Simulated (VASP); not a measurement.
A 63-atom supercell of C (diamond) has two neighbouring C atoms replaced by one Sn atom, in charge state -1. It is relaxed twice with PBE, with the total moment held at 1 and at 3 μB, and the energies are then computed with HSE06 at these fixed geometries. Level of theory: HSE06 screened hybrid, VASP's PBE PAW potentials (set 64) (plane waves; VASP 6.6.1). Numerical set-up: PREC = Normal, LREAL = Auto, ISYM = 0, NELECT = 253.0, EDIFF = 1E-5, 400 eV cut-off, 1×1×1 Γ-centred mesh, Gaussian smearing of 0.050 eV, potentials C Sn.

The cell is charged, with a uniform compensating background. The supercell is sampled at Γ alone, which is coarse: total energies, pressure and levels can be off, energies of defects by several tenths of an eV.

Problem. Which spin state lies lower, and by how much?

Solution. The state with 1 μB lies lower, by 2.61 eV.

The cell is a supercell with a defect, built from C (diamond). The cell's shape and the atomic positions come from PBE, so forces of up to 0.68 eV/Å remain in HSE06.
